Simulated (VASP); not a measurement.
# WCl2 (P6/mmm) in VASP: notebook

The runs below take WCl2 through single point, with PBE.

Program: VASP 6.6.1. These are calculated values, not measurements. Logs are shortened: lines on timing, memory, paths and dates and some standing lists are left out, and cuts for length are marked.

**1. The cell of the first run**

The structure is hexagonal, space group P6/mmm (No. 191). Conventional cell: a = 4.792 Å, b = 4.792 Å, c = 2.947 Å, α = 90.00°, β = 90.00°, γ = 120.00°. Within 3.9 Å of W (site symmetry 6/mmm) lie 2 W at 2.95 Å and 12 Cl at 3.13 Å. Cl (site symmetry -6m2) has 5 Cl at 2.77 to 2.95 Å and 6 W at 3.13 Å within 3.6 Å.

**2. Single point, PBE, collinear spin, ferromagnetic start**

Contents of INCAR:

```
SYSTEM = WCl2
PREC     = Accurate       ! precision mode
ENCUT    = 500            ! plane-wave cutoff, eV
EDIFF    = 1E-6           ! SCF threshold, eV
ISMEAR   = 0              ! smearing method
SIGMA    = 0.1            ! smearing width, eV
LREAL    = .False.        ! projectors in reciprocal space
LASPH    = .True.         ! aspherical terms in the spheres
NELM     = 200            ! most SCF steps
ALGO     = Normal         ! electronic algorithm
ISIF     = 2              ! what is computed and relaxed
LWAVE    = .False.        ! write WAVECAR
LCHARG   = .False.        ! write CHGCAR
ISPIN    = 2              ! spin polarisation
MAGMOM   = 2.58 0 0       ! initial moments
LORBIT   = 11             ! projections on sites
LMAXMIX  = 4              ! l up to which the mixer works
GGA      = PE             ! functional
NBANDS   = 25             ! bands
GGA_COMPAT= .False.
```

Contents of KPOINTS:

```
Automatic mesh
0
Gamma
  12 12 16
  0 0 0
```

Contents of POSCAR:

```
WCl2
1.0
    4.7920640907      0.0000000000      0.0000000000
   -2.3960320453      4.1500492392      0.0000000000
    0.0000000000      0.0000000000      2.9471205722
W Cl
1 2
Direct
    0.0000000000      0.0000000000      0.0000000000
    0.3333333333      0.6666666667      0.5000000000
    0.6666666667      0.3333333333      0.5000000000
```

Potentials or basis: VASP PAW PBE potentials, release 64 (W_sv, Cl).

Launch:

```sh
> cat potpaw_PBE.64/W_sv/POTCAR potpaw_PBE.64/Cl/POTCAR > POTCAR
> mpirun -np 1 vasp_std > vasp.out
```

OUTCAR:

```text
SYSTEM = WCl2
   PREC = Accurate
   ENCUT = 500
   EDIFF = 1E-6
   ISMEAR = 0
   LREAL = .False.
   LASPH = .True.
   NELM = 200
   ISIF = 2
   ISPIN = 2
   LORBIT = 11
   GGA = PE

 ion  position               nearest neighbor table
   1  0.000  0.000  0.000-
   2  0.333  0.667  0.500-
   3  0.667  0.333  0.500-

  LATTYP: Found a hexagonal cell.
 ALAT       =     4.7920640907
 C/A-ratio  =     0.6150002413

  Lattice vectors:

 A1 = (   4.7920640907,   0.0000000000,   0.0000000000)
 A2 = (  -2.3960320453,   4.1500492392,   0.0000000000)
 A3 = (   0.0000000000,   0.0000000000,   2.9471205722)

Analysis of symmetry for initial positions (statically):
=====================================================================
 Subroutine PRICEL returns:
 Original cell was already a primitive cell.

 Routine SETGRP: Setting up the symmetry group for a
 hexagonal supercell.

 Subroutine GETGRP returns: Found 24 space group operations
 (whereof 24 operations were pure point group operations)
 out of a pool of 24 trial point group operations.

The static configuration has the point symmetry D_6h.

Analysis of symmetry for dynamics (positions and initial velocities):
=====================================================================
 Subroutine PRICEL returns:
 Original cell was already a primitive cell.

 Routine SETGRP: Setting up the symmetry group for a
 hexagonal supercell.

 Subroutine GETGRP returns: Found 24 space group operations
 (whereof 24 operations were pure point group operations)
 out of a pool of 24 trial point group operations.

The dynamic configuration has the point symmetry D_6h.

Analysis of structural, dynamic, and magnetic symmetry:
=====================================================================
 Subroutine PRICEL returns:
 Original cell was already a primitive cell.

 Routine SETGRP: Setting up the symmetry group for a
 hexagonal supercell.

 Subroutine GETGRP returns: Found 24 space group operations
 (whereof 24 operations were pure point group operations)
 out of a pool of 24 trial point group operations.

The overall configuration has the point symmetry D_6h.

 Subroutine INISYM returns: Found 24 space group operations
 (whereof 24 operations are pure point group operations),
 and found     1 'primitive' translations

----------------------------------------------------------------------------------------

                                     Primitive cell

  volume of cell :      58.6103

  direct lattice vectors                    reciprocal lattice vectors
     4.792064091  0.000000000  0.000000000     0.208678344  0.120480498  0.000000000
    -2.396032045  4.150049239  0.000000000     0.000000000  0.240960996  0.000000000
     0.000000000  0.000000000  2.947120572     0.000000000  0.000000000  0.339314248

  length of vectors
     4.792064091  4.792064091  2.947120572     0.240960996  0.240960996  0.339314248

  position of ions in fractional coordinates (direct lattice)
     0.000000000  0.000000000  0.000000000
     0.333333333  0.666666667  0.500000000
     0.666666667  0.333333333  0.500000000

  ion indices of the primitive-cell ions
   primitive index   ion index
                 1           1
                 2           2
                 3           3

----------------------------------------------------------------------------------------

 KPOINTS: Automatic mesh

Automatic generation of k-mesh.
 Grid dimensions read from file:
 generate k-points for:   12   12   16

 Generating k-lattice:

  Cartesian coordinates                     Fractional coordinates (reciprocal lattice)
     0.017389862  0.010040042  0.000000000     0.083333333  0.000000000  0.000000000
     0.000000000  0.020080083  0.000000000     0.000000000  0.083333333  0.000000000
     0.000000000  0.000000000  0.021207140     0.000000000  0.000000000  0.062500000

  Length of vectors
     0.020080083  0.020080083  0.021207140

  Shift w.r.t. Gamma in fractional coordinates (k-lattice)
     0.000000000  0.000000000  0.000000000

 Subroutine IBZKPT returns following result:
 ===========================================

 Found    171 irreducible k-points:

 Following reciprocal coordinates:
            Coordinates               Weight
  0.000000  0.000000  0.000000      1.000000
  0.083333 -0.000000  0.000000      6.000000
  0.166667 -0.000000  0.000000      6.000000
  0.250000 -0.000000  0.000000      6.000000
  0.333333 -0.000000  0.000000      6.000000
  0.416667 -0.000000  0.000000      6.000000
[... 16 lines left out ...]
  0.250000 -0.000000  0.062500     12.000000
  0.333333 -0.000000  0.062500     12.000000
 [... further k-points ...]
   k-points           NKPTS =    171   k-points in BZ     NKDIM =    171   number of bands    NBANDS=     25
   number of dos      NEDOS =    301   number of ions     NIONS =      3
   total plane-waves  NPLWV =  31104
   dimension x,y,z NGX =    36 NGY =   36 NGZ =   24
   dimension x,y,z NGXF=    72 NGYF=   72 NGZF=   48
   ions per type =               1   2
   NGX,Y,Z   is equivalent  to a cutoff of  12.49, 12.49, 13.54 a.u.
   NGXF,Y,Z  is equivalent  to a cutoff of  24.98, 24.98, 27.08 a.u.
 SYSTEM =  WCl2
   PREC   = accura    normal or accurate (medium, high low for compatibility)
   ISTART =      0    job   : 0-new  1-cont  2-samecut
   ICHARG =      2    charge: 1-file 2-atom 10-const
   ISPIN  =      2    spin polarized calculation?
   LNONCOLLINEAR =      F non collinear calculations
   LSORBIT =      F    spin-orbit coupling
   LASPH  =      T    aspherical Exc in radial PAW
   ENCUT  =  500.0 eV  36.75 Ry    6.06 a.u.   8.74  8.74  5.37*2*pi/ulx,y,z
   NELM   =    200;   NELMIN=  2; NELMDL= -5     # of ELM steps
   EDIFF  = 0.1E-05   stopping-criterion for ELM
   LREAL  =      F    real-space projection
   EDIFFG = 0.1E-04   stopping-criterion for IOM
   NSW    =      0    number of steps for IOM
   IBRION =     -1    ionic relax: 0-MD 1-quasi-New 2-CG
   NFREE  =      0    steps in history (QN), initial steepest desc. (CG)
   ISIF   =      2    stress and relaxation
   ISYM   =      2    0-nonsym 1-usesym 2-fastsym
   POTIM  = 0.5000    time-step for ionic-motion
   TEBEG  =    0.0;   TEEND  =   0.0 temperature during run
   PSTRESS=    0.0 pullay stress
   NELECT =      28.0000    total number of electrons
   NUPDOWN=      -1.0000    fix difference up-down
   EMIN   =  10.00;   EMAX   =-10.00  energy-range for DOS
   EFERMI =   0.00;   METHOD = LEGACY
   ISMEAR =     0;   SIGMA  =   0.10  broadening in eV -4-tet -1-fermi 0-gaus
   EFERMI_NEDOS =   21; number of points for ismear=-14 and -15
   IALGO  =     38    algorithm
   IMIX   =      4    mixing-type and parameters
     AMIX     =   0.40;   BMIX     =  1.00
     AMIX_MAG =   1.60;   BMIX_MAG =  1.00
  volume/ion in A,a.u.               =      19.54       131.84
  Fermi-wavevector in a.u.,A,eV,Ry     =   1.279783  2.418439 22.284219  1.637844
  Thomas-Fermi vector in A             =   2.412248
   LORBIT       =     11    0 simple, 1 ext, 2 COOP (PROOUT), +10 PAW based schemes
   GGA     = PE    functional components
   LHFCALC =     F    Hartree Fock is set to
   AEXX    =    0.0000 exact exchange contribution
   IVDW    =     0    specifies the selected vdW correction
   LEPSILON=     F    determine dielectric tensor
   LRPA    =     F    only Hartree local field effects (RPA)
 spin polarized calculation
 Gauss-broadening in eV      SIGMA  =   0.10
  energy-cutoff  :      500.00
  volume of cell :       58.61
 maximum number of plane-waves:      1529
 NGX is ok and might be reduce to    36
   NGX = 17   NGY = 17   NGZ = 11

 number of electron      27.9999996 magnetization       2.8208459

 Free energy of the ion-electron system (eV)
  ---------------------------------------------------
  ext. energy  EPLUGINS =         0.00000000
  ---------------------------------------------------
  free energy    TOTEN  =       -12.13917995 eV

  energy without entropy =      -12.12245124  energy(sigma->0) =      -12.13081560

 E-fermi :   6.3895     XC(G=0): -10.7604

 val. band max:        6.3883411380   @ k =   0.3333   0.2500   0.2500
 cond. band min:       6.3904601104   @ k =   0.2500   0.0833   0.4375
 fundamental gap:      0.0021189724
 Fermi energy:         6.3894934214

 spin component 1

 k-point     1 :       0.0000    0.0000    0.0000
  band No.  band energies     occupation
      1     -68.8803      1.00000
      2     -33.3010      1.00000
      3     -33.3010      1.00000
      4     -32.7818      1.00000
      5     -10.8726      1.00000
      6      -8.5351      1.00000
[... 17 lines left out ...]
     24      19.1428      0.00000
     25      19.5326      0.00000
[... 621 lines left out ...]
      3     -33.2997      1.00000
      4     -32.7980      1.00000
      5     -10.3838      1.00000
      6      -9.1226      1.00000
[... 17 lines left out ...]
     24      17.9312      0.00000
     25      19.1398      0.00000

 [... further k-points ...]

 spin component 2

 k-point     1 :       0.0000    0.0000    0.0000
  band No.  band energies     occupation
      1     -67.8140      1.00000
      2     -31.7141      1.00000
      3     -31.7141      1.00000
      4     -31.6254      1.00000
      5     -10.8329      1.00000
      6      -8.5446      1.00000
[... 17 lines left out ...]
     24      19.2105      0.00000
     25      19.6939      0.00000
[... 621 lines left out ...]
      3     -31.7129      1.00000
      4     -31.6419      1.00000
      5     -10.3622      1.00000
      6      -9.1162      1.00000
[... 17 lines left out ...]
     24      18.1634      0.00000
     25      19.5840      0.00000

 [... further k-points ...]
[... 5 lines left out ...]
  --------------------------------------------------------------------------------------
  -------------------------------------------------------------------------------------
  Total       -0.0342092     -0.0342092     -0.0266540     -0.0000000     -0.0000000     -0.0000000
  in kB       -0.9351480     -0.9351480     -0.7286173     -0.0000000     -0.0000000     -0.0000000
  external PRESSURE =      -0.8663044 kB  Pullay stress =       0.0000000 kB

 VOLUME and BASIS-vectors are now :
 -----------------------------------------------------------------------------
  energy-cutoff  :      500.00
  volume of cell :       58.61
      direct lattice vectors                 reciprocal lattice vectors
     4.792064091  0.000000000  0.000000000     0.208678344  0.120480498  0.000000000
    -2.396032045  4.150049239  0.000000000     0.000000000  0.240960996  0.000000000
     0.000000000  0.000000000  2.947120572     0.000000000  0.000000000  0.339314248

 POSITION                                       TOTAL-FORCE (eV/Angst)
 -----------------------------------------------------------------------------------
      0.00000      0.00000      0.00000        -0.000000      0.000000      0.000000
     -0.00000      2.76670      1.47356        -0.000000      0.000000      0.000000
      2.39603      1.38335      1.47356         0.000000      0.000000      0.000000
 -----------------------------------------------------------------------------------
    total drift:                                0.000000     -0.000000     -0.000000

  FREE ENERGIE OF THE ION-ELECTRON SYSTEM (eV)
  ---------------------------------------------------
  free  energy   TOTEN  =       -12.1391799505 eV

  energy  without entropy=      -12.1224512399  energy(sigma->0) =      -12.13081560

 total charge

# of ion       s       p       d       tot
------------------------------------------
    1        2.264   6.046   3.224  11.533
    2        1.636   3.411   0.000   5.047
    3        1.636   3.411   0.000   5.047
--------------------------------------------------
tot          5.536  12.869   3.224  21.628

 magnetization (x)

# of ion       s       p       d       tot
------------------------------------------
    1        0.071   0.022   2.136   2.230
    2        0.011  -0.025   0.000  -0.014
    3        0.011  -0.025   0.000  -0.014
--------------------------------------------------
tot          0.093  -0.027   2.136   2.202
```

Wall time 14 min (1 thread of AMD EPYC 7R13, shared host); peak memory 0.42 GiB.

What came out:

| Item | Value |
| --- | --- |
| Free energy | -12.1392 eV |
| Pressure | -0.1 GPa |
| Net moment | 2.82 μB per cell |
| Site moments | W +2.23; Cl -0.01 μB |
| Valence electrons inside the program's atomic spheres | W 11.53; Cl 5.05 |

Levels at points of the mesh, in eV from the Fermi level:
Spin up:
```
           k point  band 11  band 12  band 13  band 14  band 15  band 16  band 17  band 18  band 19  band 20
(0.00, 0.00, 0.00)    -3.38    -1.98    -0.84    -0.65     0.14     0.14     0.52     0.52     6.55     6.55
(0.50, 0.00, 0.00)    -3.01    -1.93    -1.19    -1.14     0.48     0.58     1.11     1.19     5.42     5.61
(0.00, 0.00, 0.50)    -4.19    -4.19    -1.44    -1.44     0.49     0.49     1.35     3.04     6.15     6.42
(0.50, 0.00, 0.50)    -3.03    -1.26    -0.98    -0.89    -0.89    -0.89     0.19     3.71     4.06     4.93
```
Spin down:
```tsv
k point	band 10	band 11	band 12	band 13	band 14	band 15	band 16	band 17
(0.00, 0.00, 0.00)	-3.23	-3.22	-1.96	-0.66	0.92	2.10	2.10	2.37
(0.50, 0.00, 0.00)	-2.53	-2.32	-1.74	-1.13	0.85	2.10	2.31	2.64
(0.00, 0.00, 0.50)	-4.34	-3.50	-3.50	0.51	0.51	1.41	1.41	3.04
(0.50, 0.00, 0.50)	-4.65	-2.57	-1.27	0.26	0.46	0.87	1.30	2.12
```

Caveat: spin-orbit coupling is left out, which moves the levels of the heavy elements.

**3. Single point, PBE, collinear spin, ferromagnetic start**

Contents of INCAR:

```
PREC = Accurate
ENCUT = 500
EDIFF = 1E-6
ISMEAR = -1
SIGMA = 0.1
LREAL = False
LASPH = True
NELM = 200
ALGO = Normal
ISIF = 2
LWAVE = False
LCHARG = False
ISPIN = 2
MAGMOM = 2.58 0 0
LORBIT = 11
LMAXMIX = 4
GGA = PE
NBANDS = 25
GGA_COMPAT = False
```

Contents of KPOINTS:

```
Automatic mesh
0
Gamma
  12 12 16
```

POSCAR is that of step 2.

Potentials or basis: VASP PAW PBE potentials, release 64 (W_sv, Cl).

Launch:

```sh
> cat potpaw_PBE.64/W_sv/POTCAR potpaw_PBE.64/Cl/POTCAR > POTCAR
> mpirun -np 1 vasp_std > vasp.out
```

OUTCAR:

```text
PREC = Accurate
   ENCUT = 500
   EDIFF = 1E-6
   ISMEAR = -1
   LREAL = False
   LASPH = True
   NELM = 200
   ISIF = 2
   ISPIN = 2
   LORBIT = 11
   GGA = PE

 ion  position               nearest neighbor table
   1  0.000  0.000  0.000-
   2  0.333  0.667  0.500-
   3  0.667  0.333  0.500-

  LATTYP: Found a hexagonal cell.
 ALAT       =     4.7920640907
 C/A-ratio  =     0.6150002413

  Lattice vectors:

 A1 = (   4.7920640907,   0.0000000000,   0.0000000000)
 A2 = (  -2.3960320453,   4.1500492392,   0.0000000000)
 A3 = (   0.0000000000,   0.0000000000,   2.9471205722)

Analysis of symmetry for initial positions (statically):
=====================================================================
 Subroutine PRICEL returns:
 Original cell was already a primitive cell.

 Routine SETGRP: Setting up the symmetry group for a
 hexagonal supercell.

 Subroutine GETGRP returns: Found 24 space group operations
 (whereof 24 operations were pure point group operations)
[... 1535 lines left out ...]
     25      19.5797      0.00000

 [... further k-points ...]

------------------------ aborting loop because EDIFF is reached ----------------------------------------

  FORCE on cell =-STRESS in cart. coord.  units (eV):
  Direction    XX          YY          ZZ          XY          YZ          ZX
  --------------------------------------------------------------------------------------
  -------------------------------------------------------------------------------------
  Total        0.0068366      0.0068366     -0.1042938      0.0000000     -0.0000000      0.0000000
  in kB        0.1868859      0.1868859     -2.8509861      0.0000000     -0.0000000      0.0000000
  external PRESSURE =      -0.8257381 kB  Pullay stress =       0.0000000 kB

 VOLUME and BASIS-vectors are now :
 -----------------------------------------------------------------------------
  energy-cutoff  :      500.00
  volume of cell :       58.61
      direct lattice vectors                 reciprocal lattice vectors
     4.792064091  0.000000000  0.000000000     0.208678344  0.120480498  0.000000000
    -2.396032045  4.150049239  0.000000000     0.000000000  0.240960996  0.000000000
     0.000000000  0.000000000  2.947120572     0.000000000  0.000000000  0.339314248

 POSITION                                       TOTAL-FORCE (eV/Angst)
 -----------------------------------------------------------------------------------
      0.00000      0.00000      0.00000        -0.000000      0.000000      0.000000
     -0.00000      2.76670      1.47356        -0.000000      0.000000      0.000000
      2.39603      1.38335      1.47356         0.000000     -0.000000      0.000000
 -----------------------------------------------------------------------------------
    total drift:                                0.000000     -0.000000     -0.000000

  FREE ENERGIE OF THE ION-ELECTRON SYSTEM (eV)
  ---------------------------------------------------
  free  energy   TOTEN  =       -12.1831689126 eV

  energy  without entropy=      -12.0816822635  energy(sigma->0) =      -12.13242559

 total charge

# of ion       s       p       d       tot
------------------------------------------
    1        2.263   6.046   3.223  11.532
    2        1.636   3.412   0.000   5.048
    3        1.636   3.412   0.000   5.048
--------------------------------------------------
tot          5.535  12.869   3.223  21.628

 magnetization (x)

# of ion       s       p       d       tot
------------------------------------------
    1        0.070   0.022   2.105   2.197
    2        0.011  -0.022   0.000  -0.011
    3        0.011  -0.022   0.000  -0.011
--------------------------------------------------
tot          0.091  -0.022   2.105   2.174
```

stdout:

```text
POSCAR found type information on POSCAR W Cl
 POSCAR found :  2 types and       3 ions
 scaLAPACK will be used
 LDA part: xc-table for (Slater+PW92), standard interpolation
 POSCAR, INCAR and KPOINTS ok, starting setup
 FFT: planning ... GRIDC
 FFT: planning ... GRID_SOFT
 FFT: planning ... GRID
 WAVECAR not read
 entering main loop
```

Wall time 8 min (1 thread of AMD EPYC 9R45 (Zen 5), shared host); peak memory 0.41 GiB.

Results:

| Item | Value |
| --- | --- |
| Free energy | -12.1832 eV |
| Pressure | -0.1 GPa |
| Net moment | 2.78 μB per cell |
| Site moments | W +2.20; Cl -0.01 μB |
| Valence electrons inside the program's atomic spheres | W 11.53; Cl 5.05 |

Stress tensor (GPa, compression positive):
```
 0.02  0.00  0.00
 0.00  0.02  0.00
 0.00  0.00 -0.29
```

Caveat: spin-orbit coupling is left out, which moves the levels of the heavy elements.
